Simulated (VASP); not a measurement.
All values below come from PBE GGA, VASP's PBE PAW potentials (set 64) (plane waves; VASP 6.6.1).

The input files of a VASP run:

INCAR:
```
SYSTEM = Ge6Si2
PREC = Accurate
ENCUT = 400
EDIFF = 1E-6
NELM = 100
ALGO = Normal
LREAL = .FALSE.
LASPH = .TRUE.
ISMEAR = 0
SIGMA = 0.05
GGA = PE
LMAXMIX = 4
LWAVE = .TRUE.
LCHARG = .FALSE.
```

POSCAR:
```
Ge6Si2
1
    5.6675421691    -0.0007290789    -0.0007290789
   -0.0007290789     5.6675421691    -0.0007290789
   -0.0007290789    -0.0007290789     5.6675421691
Ge Si
6 2
Direct
  0.0031369044   0.9967654848   0.9967654848
  0.2468630956   0.2532345152   0.2532345152
  0.4967654848   0.5031369044   0.9967654848
  0.7532345152   0.7468630956   0.2532345152
  0.4967654848   0.9967654848   0.5031369044
  0.7532345152   0.2532345152   0.7468630956
  0.0030049166   0.5030049166   0.5030049166
  0.2469950834   0.7469950834   0.7469950834
```

### KPOINTS
```
Regular mesh
0
G
4 4 4
```

POTCAR, in this order: Ge_d Si (PBE.64 set). Program: vasp_std.

The resulting files:

File OSZICAR:
```
       N       E                     dE             d eps       ncg     rms          rms(c)
DAV:   1     0.983362932824E+03    0.98336E+03   -0.37650E+04  1740   0.364E+03
DAV:   2     0.147912250530E+03   -0.83545E+03   -0.81115E+03  1430   0.960E+02
DAV:   3    -0.255437517908E+02   -0.17346E+03   -0.16873E+03  1575   0.229E+02
DAV:   4    -0.378485335808E+02   -0.12305E+02   -0.12214E+02  1655   0.707E+01
DAV:   5    -0.381746277975E+02   -0.32609E+00   -0.32513E+00  1648   0.131E+01    0.701E+00
DAV:   6    -0.379305561412E+02    0.24407E+00   -0.24130E-01  1734   0.280E+00    0.416E+00
DAV:   7    -0.377949582182E+02    0.13560E+00   -0.26752E-01  1608   0.250E+00    0.305E-01
DAV:   8    -0.378005635027E+02   -0.56053E-02   -0.29370E-02  1655   0.136E+00    0.203E-01
DAV:   9    -0.378027510972E+02   -0.21876E-02   -0.35239E-03  1750   0.212E-01    0.793E-02
DAV:  10    -0.378028655726E+02   -0.11448E-03   -0.13617E-04  1765   0.655E-02    0.465E-02
DAV:  11    -0.378029663419E+02   -0.10077E-03   -0.16135E-04  1365   0.387E-02    0.657E-03
DAV:  12    -0.378029688839E+02   -0.25420E-05   -0.49393E-06  1412   0.143E-02    0.303E-03
DAV:  13    -0.378029697947E+02   -0.91079E-06   -0.11009E-06  1205   0.453E-03
   1 F= -.37802970E+02 E0= -.37802937E+02  d E =-.660511E-04
```

### OUTCAR
```
------------------------ aborting loop because EDIFF is reached ----------------------------------------
  FORCE on cell =-STRESS in cart. coord.  units (eV):
  Direction    XX          YY          ZZ          XY          YZ          ZX
  --------------------------------------------------------------------------------------
  Total       -0.0411043     -0.0411043     -0.0411043     -0.0225083     -0.0225083     -0.0225083
  in kB       -0.3617539     -0.3617539     -0.3617539     -0.1980931     -0.1980931     -0.1980931
  external PRESSURE =      -0.3617539 kB  Pullay stress =       0.0000000 kB
  volume of cell :      182.05
      direct lattice vectors                 reciprocal lattice vectors
     5.667542169 -0.000729079 -0.000729079     0.176443334  0.000022701  0.000022701
    -0.000729079  5.667542169 -0.000729079     0.000022701  0.176443334  0.000022701
    -0.000729079 -0.000729079  5.667542169     0.000022701  0.000022701  0.176443334
 POSITION                                       TOTAL-FORCE (eV/Angst)
 -----------------------------------------------------------------------------------
      0.01633      5.64848      5.64848         0.006538     -0.001126     -0.001126
      1.39874      1.43485      1.43485        -0.006538      0.001126      0.001126
      2.81435      2.85046      5.64848        -0.001126      0.006538     -0.001126
      4.26826      4.23214      1.43412         0.001126     -0.006538      0.001126
      2.81435      5.64848      2.85046        -0.001126     -0.001126      0.006538
      4.26826      1.43412      4.23214         0.001126      0.001126     -0.006538
      0.01630      2.85043      2.85043         0.008124      0.008124      0.008124
      1.39877      4.23290      4.23290        -0.008124     -0.008124     -0.008124
 -----------------------------------------------------------------------------------
    total drift:                                0.000000      0.000000      0.000000
  FREE ENERGIE OF THE ION-ELECTRON SYSTEM (eV)
  ---------------------------------------------------
  free  energy   TOTEN  =       -37.8029697947 eV

  energy  without entropy=      -37.8029037436  energy(sigma->0) =      -37.80293677
```
(Selected blocks of OUTCAR.)
